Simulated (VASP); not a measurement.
Data:

```
C63Si
1.0
    7.14656     0.00000     0.00000
    0.00000     7.14656     0.00000
    0.00000     0.00000     7.14656
C Si
63 1
Direct
  0.50000   0.00000   0.00000
  0.62500   0.12500   0.12500
  0.75000   0.25000   0.00000
  0.87500   0.37500   0.12500
  0.75000   0.00000   0.25000
  0.87500   0.12500   0.37500
  0.00000   0.00000   0.00000
  0.12500   0.12500   0.12500
  0.25000   0.25000   0.00000
  0.37883   0.37568   0.12021
  0.50000   0.50000   0.00000
  0.62804   0.61821   0.12518
  0.75000   0.75000   0.00000
  0.87500   0.87500   0.12500
  0.25000   0.00000   0.25000
  0.37977   0.12648   0.37437
  0.50284   0.25689   0.25192
  0.61825   0.36995   0.37704
  0.74306   0.49400   0.25096
  0.87737   0.62987   0.37156
  0.50000   0.00000   0.50000
  0.63193   0.11939   0.62916
  0.74404   0.24695   0.49419
  0.88074   0.37812   0.62899
  0.75000   0.00000   0.75000
  0.87500   0.12500   0.87500
  0.00000   0.50000   0.00000
  0.12500   0.62500   0.12500
  0.25000   0.75000   0.00000
  0.37500   0.87500   0.12500
  0.00000   0.25000   0.25000
  0.12594   0.37515   0.37509
  0.24943   0.50061   0.25107
  0.36849   0.62077   0.37168
  0.50209   0.75670   0.25303
  0.62767   0.87469   0.37694
  0.00000   0.00000   0.50000
  0.12500   0.12500   0.62500
  0.24331   0.24455   0.49643
  0.37997   0.36814   0.61974
  0.62900   0.62082   0.62419
  0.75455   0.74935   0.50148
  0.87500   0.87500   0.62500
  0.25000   0.00000   0.75000
  0.37500   0.12500   0.87500
  0.50564   0.25027   0.75613
  0.62480   0.37055   0.87043
  0.74728   0.49633   0.74862
  0.87500   0.62500   0.87500
  0.00000   0.75000   0.25000
  0.12500   0.87500   0.37500
  0.00000   0.50000   0.50000
  0.11823   0.63087   0.62143
  0.24605   0.74825   0.49908
  0.37062   0.87265   0.62868
  0.00000   0.25000   0.75000
  0.12500   0.37500   0.87500
  0.24367   0.49710   0.74365
  0.38080   0.62549   0.87530
  0.50527   0.75571   0.74933
  0.62500   0.87500   0.87500
  0.00000   0.75000   0.75000
  0.12500   0.87500   0.87500
  0.49707   0.50056   0.49459
```
Cell charge +2.

Calculation: PBE GGA, VASP's PBE PAW potentials (set 64) (plane waves; VASP 6.6.1). Numerical set-up: PREC = Normal, LREAL = Auto, ISYM = 0, NELECT = 254.0, EDIFF = 1E-5, 400 eV cut-off, 1×1×1 Γ-centred mesh, Gaussian smearing of 0.050 eV, potentials C Si.

At this cut-off the stress carries a Pulay error, which pulls relaxed volumes low. The cell is charged, with a uniform compensating background. The supercell is sampled at Γ alone, which is coarse: total energies, pressure and levels can be off, energies of defects by several tenths of an eV.

**Question.** The ions are relaxed. Which structure does the run end with?

**Answer.** 
```
C63Si
1.0
    7.14656     0.00000     0.00000
    0.00000     7.14656     0.00000
    0.00000     0.00000     7.14656
C Si
63 1
Direct
  0.49859   0.00087   0.00097
  0.62691   0.12113   0.12124
  0.74942   0.25027   0.00018
  0.87854   0.37275   0.12122
  0.74936   0.00009   0.25043
  0.87853   0.12113   0.37290
  0.99915   0.00052   0.00063
  0.12637   0.12345   0.12355
  0.24880   0.25020   0.00117
  0.37582   0.37373   0.12291
  0.49902   0.50062   0.00075
  0.62594   0.62384   0.12292
  0.74948   0.75087   0.00117
  0.87621   0.87326   0.12355
  0.24877   0.00109   0.25029
  0.37585   0.12281   0.37382
  0.50006   0.24760   0.24767
  0.64148   0.35813   0.35823
  0.75209   0.49965   0.24766
  0.87686   0.62385   0.37383
  0.49902   0.00061   0.50075
  0.62594   0.12283   0.62398
  0.75205   0.24762   0.49974
  0.87685   0.37374   0.62395
  0.74949   0.00106   0.75099
  0.87624   0.12340   0.87339
  0.99881   0.50113   0.00091
  0.12359   0.62322   0.12097
  0.24867   0.75099   0.00000
  0.37643   0.87607   0.12097
  0.99959   0.25031   0.25039
  0.12508   0.37392   0.37399
  0.24436   0.50257   0.24628
  0.36130   0.63829   0.35766
  0.49710   0.75527   0.24630
  0.62572   0.87457   0.37402
  0.99882   0.00085   0.50125
  0.12364   0.12088   0.62328
  0.24440   0.24626   0.50262
  0.36140   0.35760   0.63842
  0.64201   0.63826   0.63839
  0.75342   0.75525   0.50268
  0.87880   0.87603   0.62331
  0.24873   0.99996   0.75106
  0.37649   0.12087   0.87618
  0.49716   0.24622   0.75542
  0.62578   0.37388   0.87469
  0.75343   0.50255   0.75538
  0.87881   0.62320   0.87612
  0.99859   0.75088   0.25031
  0.12419   0.87550   0.37329
  0.99905   0.50064   0.50076
  0.12535   0.62375   0.62380
  0.24531   0.75440   0.49975
  0.37592   0.87431   0.62383
  0.99863   0.25019   0.75097
  0.12425   0.37319   0.87555
  0.24532   0.49966   0.75448
  0.37596   0.62371   0.87446
  0.50002   0.75437   0.75449
  0.62647   0.87541   0.87554
  0.99978   0.75095   0.75106
  0.12635   0.87334   0.87340
  0.49916   0.50054   0.50060
```
Cell charge +2.

**Question.** How much energy does the relaxation gain?

**Answer.** The energy (σ→0) changes by -99.6 meV/atom, in 15 ionic steps. The start has the atoms around the defect shifted irregularly off their lattice sites, so part of this gain comes from undoing those shifts and isn't the defect's own relaxation energy.

```tsv
step	E(σ→0) (eV)	max force (eV/Å)	pressure (GPa)	volume (Å³)
1	-582.5073	15.380	0.85	365.00
2	-569.2701	14.204	3.37	365.00
3	-588.1758	2.207	-3.67	365.00
4	-588.1880	2.189	-3.62	365.00
5	-587.9830	3.183	-3.09	365.00
6	-588.7703	1.069	-3.73	365.00
7	-588.7929	1.752	-3.62	365.00
8	-588.8539	0.454	-3.72	365.00
9	-588.8686	0.381	-3.73	365.00
10	-588.8713	0.209	-3.72	365.00
11	-588.8768	0.114	-3.72	365.00
12	-588.8769	0.093	-3.72	365.00
13	-588.8787	0.063	-3.72	365.00
14	-588.8787	0.054	-3.72	365.00
15	-588.8791	0.025	-3.72	365.00
```

The cell is a supercell with a defect, built from C (diamond): Si_C, charge +2. Silicon has as many valence electrons as carbon, so the two missing electrons leave holes at the top of the valence band rather than in a deep level of the defect, and the distortion they cause depends on the small cell and the Γ-only sampling. The run is not spin-polarised, so no state with unpaired spins was tried.
